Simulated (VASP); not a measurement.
# LuPd (Pm-3m) in VASP: a series of runs, part 2 of 2

VASP 6.6.1. The steps go on from the part before.

**4. Electric field gradients, LDA (17.92 Å³/atom)**

This run uses another cell than the first one, of 17.92 Å³/atom.

The input, INCAR:

```
SYSTEM = LuPd
PREC = Accurate ; ENCUT = 520
EDIFF = 1E-8 ; ISMEAR = -1
SIGMA = 0.05 ; LREAL = .FALSE.
LASPH = .TRUE. ; NELM = 80
ALGO = Normal ; ISIF = 2
LWAVE = .FALSE. ; LCHARG = .FALSE.
GGA = CA ; LEFG = .TRUE.
NBANDS = 24
```

The input, KPOINTS:

```
regular mesh
0
G
  11 11 11
  0 0 0
```

The input, POSCAR:

```
LuPd
1.0
    3.2971462484      0.0000000000      0.0000000000
    0.0000000000      3.2971462484      0.0000000000
    0.0000000000      0.0000000000      3.2971462484
Lu Pd
1 1
Direct
    0.0000000000      0.0000000000      0.0000000000
    0.5000000000      0.5000000000      0.5000000000
```

Potentials or basis: VASP PAW PBE potentials, release 64 (Lu, Pd).

The run is started by

```console
$ cat potpaw_PBE.64/Lu/POTCAR potpaw_PBE.64/Pd/POTCAR > POTCAR
$ mpirun -np 1 vasp_std > vasp.out
```

OUTCAR:

```text
SYSTEM = LuPd
   PREC = Accurate
   ENCUT = 520
   EDIFF = 1E-8
   ISMEAR = -1
   LREAL = .FALSE.
   LASPH = .TRUE.
   NELM = 80
   ISIF = 2
   GGA = CA

 ion  position               nearest neighbor table
   1  0.000  0.000  0.000-   2 2.86   2 2.86   2 2.86   2 2.86   2 2.86   2 2.86   2 2.86   2 2.86

   2  0.500  0.500  0.500-   1 2.86   1 2.86   1 2.86   1 2.86   1 2.86   1 2.86   1 2.86   1 2.86

  LATTYP: Found a simple cubic cell.
 ALAT       =     3.2971462484

  Lattice vectors:

 A1 = (   3.2971462484,   0.0000000000,   0.0000000000)
 A2 = (   0.0000000000,   3.2971462484,   0.0000000000)
 A3 = (   0.0000000000,   0.0000000000,   3.2971462484)

Analysis of symmetry for initial positions (statically):
=====================================================================
 Subroutine PRICEL returns:
 Original cell was already a primitive cell.

 Routine SETGRP: Setting up the symmetry group for a
 simple cubic supercell.

 Subroutine GETGRP returns: Found 48 space group operations
 (whereof 48 operations were pure point group operations)
 out of a pool of 48 trial point group operations.

The static configuration has the point symmetry O_h .

Analysis of symmetry for dynamics (positions and initial velocities):
=====================================================================
 Subroutine PRICEL returns:
 Original cell was already a primitive cell.

 Routine SETGRP: Setting up the symmetry group for a
 simple cubic supercell.

 Subroutine GETGRP returns: Found 48 space group operations
 (whereof 48 operations were pure point group operations)
 out of a pool of 48 trial point group operations.

The dynamic configuration has the point symmetry O_h .

[... 155 lines left out ...]
      1     -49.2619      2.00000
      2     -19.9964      2.00000
      3     -19.9964      2.00000
      4     -19.9964      2.00000
      5      -1.0878      2.00000
      6       1.2949      2.00000
[... 637 lines left out ...]
     23      13.6176      0.00000
     24      17.6490      0.00000

 [... further k-points ...]

------------------------ aborting loop because EDIFF is reached ----------------------------------------

  FORCE on cell =-STRESS in cart. coord.  units (eV):
  Direction    XX          YY          ZZ          XY          YZ          ZX
  --------------------------------------------------------------------------------------
  -------------------------------------------------------------------------------------
  Total        1.6221165      1.6221165      1.6221165     -0.0000000      0.0000000     -0.0000000
  in kB       72.5066765     72.5066765     72.5066765     -0.0000000      0.0000000     -0.0000000
  external PRESSURE =      72.5066765 kB  Pullay stress =       0.0000000 kB

 VOLUME and BASIS-vectors are now :
 -----------------------------------------------------------------------------
  energy-cutoff  :      520.00
  volume of cell :       35.84
      direct lattice vectors                 reciprocal lattice vectors
     3.297146248  0.000000000  0.000000000     0.303292582  0.000000000  0.000000000
     0.000000000  3.297146248  0.000000000     0.000000000  0.303292582  0.000000000
     0.000000000  0.000000000  3.297146248     0.000000000  0.000000000  0.303292582

 POSITION                                       TOTAL-FORCE (eV/Angst)
 -----------------------------------------------------------------------------------
      0.00000      0.00000      0.00000         0.000000      0.000000      0.000000
      1.64857      1.64857      1.64857         0.000000      0.000000      0.000000
 -----------------------------------------------------------------------------------
    total drift:                               -0.000000      0.000000      0.000000

  FREE ENERGIE OF THE ION-ELECTRON SYSTEM (eV)
  ---------------------------------------------------
  free  energy   TOTEN  =       -13.5027668416 eV

  energy  without entropy=      -13.4910962532  energy(sigma->0) =      -13.49693155

 Electric field gradients (V/A^2)
---------------------------------------------------------------------
 ion       V_xx      V_yy      V_zz      V_xy      V_xz      V_yz
---------------------------------------------------------------------
   1       0.000     0.000    -0.000    -0.000    -0.000    -0.000
   2      -0.000    -0.000    -0.000     0.000    -0.000    -0.000
---------------------------------------------------------------------

 Electric field gradients after diagonalization (V/A^2)
 (convention: |V_zz| > |V_xx| > |V_yy|)
----------------------------------------------------------------------
 ion       V_xx      V_yy      V_zz     asymmetry (V_yy - V_xx)/ V_zz
----------------------------------------------------------------------
   1       0.000     0.000    -0.000       0.186
   2      -0.000    -0.000    -0.000      -0.136
----------------------------------------------------------------------

           NMR quadrupolar parameters

 Cq : quadrupolar parameter    Cq=e*Q*V_zz/h
 eta: asymmetry parameters     (V_yy - V_xx)/ V_zz
 Q  : nuclear electric quadrupole moment in mb (millibarn)
----------------------------------------------------------------------
 ion       Cq(MHz)       eta       Q (mb)
----------------------------------------------------------------------
   1      -0.000       0.186       1.000
   2      -0.000      -0.136       1.000
----------------------------------------------------------------------
```

Run time: 59 s. Hardware: 1 thread of Intel Xeon Platinum 8259CL at 2.50GHz (Skylake/Cascade Lake), shared host; peak memory 0.19 GiB.

What came out:

- Free energy: -13.5028 eV
- Pressure: 7.3 GPa
- Band gap on the k mesh: zero (an odd number of electrons rules out a gap without spin polarisation)
- Largest electric field gradient by atom: zero within the noise of the run

Caveat: the cell stands under pressure; the PAW data sets were made with another functional, which shifts forces and pressure a little; spin-orbit coupling is left out, which moves the levels of the heavy elements.

**5. Electric field gradients, LDA (19.91 Å³/atom)**

This run uses another cell than the first one, of 19.91 Å³/atom.

The input, INCAR:

```
PREC = Accurate
ENCUT = 520
EDIFF = 1E-8
ISMEAR = -1
SIGMA = 0.05
LREAL = F
LASPH = T
NELM = 80
ALGO = Normal
ISIF = 2
LWAVE = F
LCHARG = F
GGA = CA
LEFG = T
NBANDS = 24
```

The input, KPOINTS:

```
Automatic mesh
0
Gamma
  11 11 11
```

The input, POSCAR:

```
LuPd
1.0
    3.4150000000      0.0000000000      0.0000000000
    0.0000000000      3.4150000000      0.0000000000
    0.0000000000      0.0000000000      3.4150000000
Lu Pd
1 1
Direct
    0.0000000000      0.0000000000      0.0000000000
    0.5000000000      0.5000000000      0.5000000000
```

Potentials or basis: VASP PAW PBE potentials, release 64 (Lu, Pd).

The run is started by

```console
$ cat potpaw_PBE.64/Lu/POTCAR potpaw_PBE.64/Pd/POTCAR > POTCAR
$ mpirun -np 1 vasp_std > vasp.out
```

OUTCAR:

```text
PREC = Accurate
   ENCUT = 520
   EDIFF = 1E-8
   ISMEAR = -1
   LREAL = F
   LASPH = T
   NELM = 80
   ISIF = 2
   GGA = CA

 ion  position               nearest neighbor table
   1  0.000  0.000  0.000-   2 2.96   2 2.96   2 2.96   2 2.96   2 2.96   2 2.96   2 2.96   2 2.96

   2  0.500  0.500  0.500-   1 2.96   1 2.96   1 2.96   1 2.96   1 2.96   1 2.96   1 2.96   1 2.96

  LATTYP: Found a simple cubic cell.
 ALAT       =     3.4150000000

  Lattice vectors:

 A1 = (   3.4150000000,   0.0000000000,   0.0000000000)
 A2 = (   0.0000000000,   3.4150000000,   0.0000000000)
 A3 = (   0.0000000000,   0.0000000000,   3.4150000000)

Analysis of symmetry for initial positions (statically):
=====================================================================
 Subroutine PRICEL returns:
 Original cell was already a primitive cell.

 Routine SETGRP: Setting up the symmetry group for a
 simple cubic supercell.

 Subroutine GETGRP returns: Found 48 space group operations
 (whereof 48 operations were pure point group operations)
[... 837 lines left out ...]
     0.000000000  3.415000000  0.000000000     0.000000000  0.292825769  0.000000000
     0.000000000  0.000000000  3.415000000     0.000000000  0.000000000  0.292825769

 POSITION                                       TOTAL-FORCE (eV/Angst)
 -----------------------------------------------------------------------------------
      0.00000      0.00000      0.00000         0.000000      0.000000      0.000000
      1.70750      1.70750      1.70750         0.000000      0.000000      0.000000
 -----------------------------------------------------------------------------------
    total drift:                               -0.000000      0.000000      0.000000

  FREE ENERGIE OF THE ION-ELECTRON SYSTEM (eV)
  ---------------------------------------------------
  free  energy   TOTEN  =       -13.5075155632 eV

  energy  without entropy=      -13.4960719287  energy(sigma->0) =      -13.50179375

 Electric field gradients (V/A^2)
---------------------------------------------------------------------
 ion       V_xx      V_yy      V_zz      V_xy      V_xz      V_yz
---------------------------------------------------------------------
   1       0.000     0.000     0.000    -0.000     0.000     0.000
   2       0.000     0.000    -0.000     0.000     0.000     0.000
---------------------------------------------------------------------

 Electric field gradients after diagonalization (V/A^2)
 (convention: |V_zz| > |V_xx| > |V_yy|)
----------------------------------------------------------------------
 ion       V_xx      V_yy      V_zz     asymmetry (V_yy - V_xx)/ V_zz
----------------------------------------------------------------------
   1       0.000     0.000     0.000      -0.738
   2       0.000     0.000    -0.000       0.082
----------------------------------------------------------------------

           NMR quadrupolar parameters

 Cq : quadrupolar parameter    Cq=e*Q*V_zz/h
 eta: asymmetry parameters     (V_yy - V_xx)/ V_zz
 Q  : nuclear electric quadrupole moment in mb (millibarn)
----------------------------------------------------------------------
 ion       Cq(MHz)       eta       Q (mb)
----------------------------------------------------------------------
   1       0.000      -0.738       1.000
   2      -0.000       0.082       1.000
----------------------------------------------------------------------
```

Run time: 52 s. Hardware: 1 thread of Intel Xeon Platinum 8259CL at 2.50GHz (Skylake/Cascade Lake), shared host; peak memory 0.19 GiB.

What came out:

```yaml
Free_energy: -13.5075 eV
Pressure: -5.8 GPa
Band_gap_on_the_k_mesh: zero (an odd number of electrons rules out a gap without spin polarisation)
Largest_electric_field_gradient_by_atom: zero within the noise of the run
```

Caveat: the cell stands under tension; the PAW data sets were made with another functional, which shifts forces and pressure a little; spin-orbit coupling is left out, which moves the levels of the heavy elements.

**6. Summary**

```tsv
cell	gap on the mesh (eV)	pressure (GPa)
a = 3.032 Å, 2 atoms	none	71.0
a = 3.103 Å, 2 atoms	none	46.9
a = 3.297 Å, 2 atoms	none	7.3
a = 3.415 Å, 2 atoms	none	-5.8
```

Alike in all rows: task electric field gradients; level LDA; potentials or basis VASP PAW PBE potentials, release 64 (Lu, Pd); no spin polarisation; k mesh 11 × 11 × 11; cutoff (eV) 520; smearing fermi-dirac 0.05 eV.

Caveats: the PAW data sets were made with another functional, which shifts forces and pressure a little; spin-orbit coupling is left out, which moves the levels of the heavy elements; the cell stands under pressure (at least some runs); the cell stands under tension (at least some runs).

Absolute energies hang on the potentials; compare differences alone.
